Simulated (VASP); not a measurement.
YN (rock salt) is relaxed at rising pressure, each step from the one before. Symmetry mostly holds the structure type, and other phases were not tried. The k-mesh and the smearing change along the series, which can leave a small step in it.

Consider the following.

```
YN
1.0
    0.00000     2.42776     2.42776
    2.42776     0.00000     2.42776
    2.42776     2.42776     0.00000
Y N
1 1
Direct
  0.00000   0.00000   0.00000
  0.50000   0.50000   0.50000
```

Method: PBEsol GGA, VASP's PBE PAW potentials (set 64) (plane waves; VASP). Run with 620 eV cut-off, Γ-centred meshes as listed, Gaussian smearing of 0.050 eV at 0 and 5 GPa and first-order Methfessel–Paxton smearing of 0.1 eV from 10 GPa up, potentials Y_sv N.

```csv
P (GPa),V (Å³/atom),H − H(0) (eV/atom),space group,k-mesh
0,14.31,0.000,Fm-3m,9×9×9
5,13.91,0.440,Fm-3m,9×9×9
10,13.57,0.869,Fm-3m,13×13×13
20,12.99,1.697,Fm-3m,13×13×13
30,12.52,2.494,Fm-3m,14×14×14
45,11.93,3.638,Fm-3m,14×14×14
```

Pressures at which the relaxation failed are left out.

The compound is YN in the rock salt structure.
